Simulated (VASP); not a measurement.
# TiGe (Fm-3m) in VASP: further runs, part 3 of 3

VASP 6.6.1. Earlier steps stand in the parts before.

## (4) Single point, PBE

This run uses another cell than the first one, of 17.86 Å³/atom, 1.041 times its volume.

INCAR

```
SYSTEM = TiGe
ALGO     = Normal         ! electronic algorithm
EDIFF    = 1E-6           ! SCF threshold, eV
ENCUT    = 500            ! plane-wave cutoff, eV
GGA      = PE             ! functional
GGA_COMPAT= .FALSE.      
ISIF     = 2              ! what is computed and relaxed
ISMEAR   = 0              ! smearing method
LASPH    = .TRUE.         ! aspherical terms in the spheres
LCHARG   = .TRUE.         ! write CHGCAR
LELF     = .TRUE.         ! ELF
LREAL    = .FALSE.        ! projectors in reciprocal space
LVHAR    = .TRUE.       
LWAVE    = .FALSE.        ! write WAVECAR
NBANDS   = 20             ! bands
NELM     = 120            ! most SCF steps
PREC     = Accurate       ! precision mode
SIGMA    = 0.1            ! smearing width, eV
```

KPOINTS

```
k-points
0
G
  6 6 6
  0 0 0
```

POSCAR

```
TiGe
1.0
    0.0000000000      2.6137434101      2.6137434101
    2.6137434101      0.0000000000      2.6137434101
    2.6137434101      2.6137434101      0.0000000000
Ti Ge
1 1
Direct
    0.0000000000      0.0000000000      0.0000000000
    0.5000000000      0.5000000000      0.5000000000
```

Potentials or basis: VASP PAW PBE potentials, release 64 (Ti_sv, Ge_d).

The run is started by

```console
> cat potpaw_PBE.64/Ti_sv/POTCAR potpaw_PBE.64/Ge_d/POTCAR > POTCAR
> mpirun -np 1 vasp_std > vasp.out
```

OUTCAR:

```text
SYSTEM = TiGe
   EDIFF = 1E-6
   ENCUT = 500
   GGA = PE
   ISIF = 2
   ISMEAR = 0
   LASPH = .TRUE.
   LREAL = .FALSE.
   NELM = 120
   PREC = Accurate

 ion  position               nearest neighbor table
   1  0.000  0.000  0.000-   2 2.61   2 2.61   2 2.61   2 2.61   2 2.61   2 2.61
   2  0.500  0.500  0.500-   1 2.61   1 2.61   1 2.61   1 2.61   1 2.61   1 2.61

  LATTYP: Found a face centered cubic cell.
 ALAT       =     5.2274868202

  Lattice vectors:

 A1 = (   0.0000000000,   2.6137434101,   2.6137434101)
 A2 = (   2.6137434101,   0.0000000000,   2.6137434101)
 A3 = (   2.6137434101,   2.6137434101,   0.0000000000)

Analysis of symmetry for initial positions (statically):
=====================================================================
 Subroutine PRICEL returns:
 Original cell was already a primitive cell.

 Routine SETGRP: Setting up the symmetry group for a
 face centered cubic supercell.

 Subroutine GETGRP returns: Found 48 space group operations
 (whereof 48 operations were pure point group operations)
 out of a pool of 48 trial point group operations.

The static configuration has the point symmetry O_h .

Analysis of symmetry for dynamics (positions and initial velocities):
=====================================================================
 Subroutine PRICEL returns:
 Original cell was already a primitive cell.

 Routine SETGRP: Setting up the symmetry group for a
 face centered cubic supercell.

 Subroutine GETGRP returns: Found 48 space group operations
 (whereof 48 operations were pure point group operations)
 out of a pool of 48 trial point group operations.

The dynamic configuration has the point symmetry O_h .

 Subroutine INISYM returns: Found 48 space group operations
 (whereof 48 operations are pure point group operations),
 and found     1 'primitive' translations

----------------------------------------------------------------------------------------

                                     Primitive cell

  volume of cell :      35.7124

  direct lattice vectors                    reciprocal lattice vectors
     0.000000000  2.613743410  2.613743410    -0.191296513  0.191296513  0.191296513
     2.613743410  0.000000000  2.613743410     0.191296513 -0.191296513  0.191296513
     2.613743410  2.613743410  0.000000000     0.191296513  0.191296513 -0.191296513

  length of vectors
     3.696391379  3.696391379  3.696391379     0.331335280  0.331335280  0.331335280

  position of ions in fractional coordinates (direct lattice)
     0.000000000  0.000000000  0.000000000
     0.500000000  0.500000000  0.500000000

  ion indices of the primitive-cell ions
   primitive index   ion index
                 1           1
                 2           2

----------------------------------------------------------------------------------------

 KPOINTS: k-points

Automatic generation of k-mesh.
 Grid dimensions read from file:
 generate k-points for:    6    6    6

 Generating k-lattice:

  Cartesian coordinates                     Fractional coordinates (reciprocal lattice)
    -0.031882752  0.031882752  0.031882752     0.166666667  0.000000000  0.000000000
     0.031882752 -0.031882752  0.031882752     0.000000000  0.166666667  0.000000000
     0.031882752  0.031882752 -0.031882752     0.000000000  0.000000000  0.166666667

  Length of vectors
     0.055222547  0.055222547  0.055222547

  Shift w.r.t. Gamma in fractional coordinates (k-lattice)
     0.000000000  0.000000000  0.000000000

 Subroutine IBZKPT returns following result:
 ===========================================

 Found     16 irreducible k-points:

 Following reciprocal coordinates:
            Coordinates               Weight
  0.000000  0.000000  0.000000      1.000000
  0.166667  0.000000  0.000000      8.000000
  0.333333  0.000000  0.000000      8.000000
  0.500000  0.000000  0.000000      4.000000
  0.166667  0.166667  0.000000      6.000000
  0.333333  0.166667  0.000000     24.000000
[... 8 lines left out ...]
 -0.333333  0.333333  0.166667     24.000000
 -0.333333  0.500000  0.166667     12.000000
   k-points           NKPTS =     16   k-points in BZ     NKDIM =     16   number of bands    NBANDS=     20
   number of dos      NEDOS =    301   number of ions     NIONS =      2
   total plane-waves  NPLWV =  21952
   dimension x,y,z NGX =    28 NGY =   28 NGZ =   28
   dimension x,y,z NGXF=    56 NGYF=   56 NGZF=   56
   ions per type =               1   1
   NGX,Y,Z   is equivalent  to a cutoff of  12.59, 12.59, 12.59 a.u.
   NGXF,Y,Z  is equivalent  to a cutoff of  25.19, 25.19, 25.19 a.u.
 SYSTEM =  TiGe
   PREC   = accura    normal or accurate (medium, high low for compatibility)
   ISTART =      0    job   : 0-new  1-cont  2-samecut
   ICHARG =      2    charge: 1-file 2-atom 10-const
   ISPIN  =      1    spin polarized calculation?
   LNONCOLLINEAR =      F non collinear calculations
   LSORBIT =      F    spin-orbit coupling
   LASPH  =      T    aspherical Exc in radial PAW
   ENCUT  =  500.0 eV  36.75 Ry    6.06 a.u.   6.74  6.74  6.74*2*pi/ulx,y,z
   NELM   =    120;   NELMIN=  2; NELMDL= -5     # of ELM steps
   EDIFF  = 0.1E-05   stopping-criterion for ELM
   LREAL  =      F    real-space projection
   EDIFFG = 0.1E-04   stopping-criterion for IOM
   NSW    =      0    number of steps for IOM
   IBRION =     -1    ionic relax: 0-MD 1-quasi-New 2-CG
   NFREE  =      0    steps in history (QN), initial steepest desc. (CG)
   ISIF   =      2    stress and relaxation
   ISYM   =      2    0-nonsym 1-usesym 2-fastsym
   POTIM  = 0.5000    time-step for ionic-motion
   TEBEG  =    0.0;   TEEND  =   0.0 temperature during run
   PSTRESS=    0.0 pullay stress
   NELECT =      26.0000    total number of electrons
   NUPDOWN=      -1.0000    fix difference up-down
   EMIN   =  10.00;   EMAX   =-10.00  energy-range for DOS
   EFERMI =   0.00;   METHOD = LEGACY
   ISMEAR =     0;   SIGMA  =   0.10  broadening in eV -4-tet -1-fermi 0-gaus
   EFERMI_NEDOS =   21; number of points for ismear=-14 and -15
   IALGO  =     38    algorithm
   IMIX   =      4    mixing-type and parameters
     AMIX     =   0.40;   BMIX     =  1.00
     AMIX_MAG =   1.60;   BMIX_MAG =  1.00
  volume/ion in A,a.u.               =      17.86       120.50
  Fermi-wavevector in a.u.,A,eV,Ry     =   1.472741  2.783077 29.510568  2.168966
  Thomas-Fermi vector in A             =   2.587719
   LORBIT       =      0    0 simple, 1 ext, 2 COOP (PROOUT), +10 PAW based schemes
   GGA     = PE    functional components
   LHFCALC =     F    Hartree Fock is set to
   AEXX    =    0.0000 exact exchange contribution
   IVDW    =     0    specifies the selected vdW correction
   LEPSILON=     F    determine dielectric tensor
   LRPA    =     F    only Hartree local field effects (RPA)
 non-spin polarized calculation
 Gauss-broadening in eV      SIGMA  =   0.10
  energy-cutoff  :      500.00
  volume of cell :       35.71
 maximum number of plane-waves:       934
   NGX = 13   NGY = 13   NGZ = 13

 number of electron      26.0000020 magnetization

 Free energy of the ion-electron system (eV)
  ---------------------------------------------------
  ext. energy  EPLUGINS =         0.00000000
  ---------------------------------------------------
  free energy    TOTEN  =       -13.28526769 eV

  energy without entropy =      -13.28022020  energy(sigma->0) =      -13.28274394

 E-fermi :   7.3498     XC(G=0): -11.3697

 val. band max:        7.3039126670   @ k =   0.3333   0.3333   0.0000
 cond. band min:       7.5237501495   @ k =   0.0000   0.0000   0.0000
 fundamental gap:      0.2198374825
 Fermi energy:         7.3498100615

 k-point     1 :       0.0000    0.0000    0.0000
  band No.  band energies     occupation
      1     -49.7614      2.00000
      2     -26.0032      2.00000
      3     -26.0032      2.00000
      4     -26.0032      2.00000
      5     -16.4836      2.00000
      6     -16.4836      2.00000
[... 12 lines left out ...]
     19      15.8002      0.00000
     20      16.8343      0.00000
[... 323 lines left out ...]
 k-point    16 :      -0.3333    0.5000    0.1667
  band No.  band energies     occupation
      1     -49.7537      2.00000
      2     -26.0565      2.00000
      3     -26.0379      2.00000
      4     -26.0321      2.00000
      5     -16.4811      2.00000
      6     -16.4686      2.00000
[... 12 lines left out ...]
     19      15.3665      0.00000
     20      16.6933      0.00000

------------------------ aborting loop because EDIFF is reached ----------------------------------------

  FORCE on cell =-STRESS in cart. coord.  units (eV):
  Direction    XX          YY          ZZ          XY          YZ          ZX
  --------------------------------------------------------------------------------------
  -------------------------------------------------------------------------------------
  Total       -0.4578664     -0.4578664     -0.4578664      0.0000000      0.0000000      0.0000000
  in kB      -20.5414232    -20.5414232    -20.5414232      0.0000000      0.0000000      0.0000000
  external PRESSURE =     -20.5414232 kB  Pullay stress =       0.0000000 kB

 VOLUME and BASIS-vectors are now :
 -----------------------------------------------------------------------------
  energy-cutoff  :      500.00
  volume of cell :       35.71
      direct lattice vectors                 reciprocal lattice vectors
     0.000000000  2.613743410  2.613743410    -0.191296513  0.191296513  0.191296513
     2.613743410  0.000000000  2.613743410     0.191296513 -0.191296513  0.191296513
     2.613743410  2.613743410  0.000000000     0.191296513  0.191296513 -0.191296513

 POSITION                                       TOTAL-FORCE (eV/Angst)
 -----------------------------------------------------------------------------------
      0.00000      0.00000      0.00000        -0.000000      0.000000     -0.000000
      2.61374      2.61374      2.61374         0.000000     -0.000000      0.000000
 -----------------------------------------------------------------------------------
    total drift:                                0.000000      0.000000      0.000000

  FREE ENERGIE OF THE ION-ELECTRON SYSTEM (eV)
  ---------------------------------------------------
  free  energy   TOTEN  =       -13.2852676852 eV

  energy  without entropy=      -13.2802201972  energy(sigma->0) =      -13.28274394
```

It took 12 s on 1 thread of Intel Xeon Platinum 8375C at 2.90GHz (Ice Lake), shared host; peak memory 0.16 GiB.

Results:

```
Free energy            : -13.2853 eV
Pressure               : -2.1 GPa
Band gap on the k mesh : zero (band 13 reaches 7.63 eV, above the bottom of band 14 at 7.30 eV)
```

## (5) The runs side by side

```tsv
cell	gap on the mesh (eV)	pressure (GPa)
a = 3.647 Å, angles 60.0°, 2 atoms	none	2.3
a = 3.672 Å, angles 60.0°, 2 atoms	none	0.0
a = 3.696 Å, angles 60.0°, 2 atoms	none	-2.1
```

Alike in all rows: task single point; level PBE; potentials or basis VASP PAW PBE potentials, release 64 (Ti_sv, Ge_d); no spin polarisation; k mesh 6 × 6 × 6; cutoff (eV) 500; smearing gaussian 0.1 eV.

Total energies depend on the potentials used, so only differences within one code and one set of settings carry meaning.
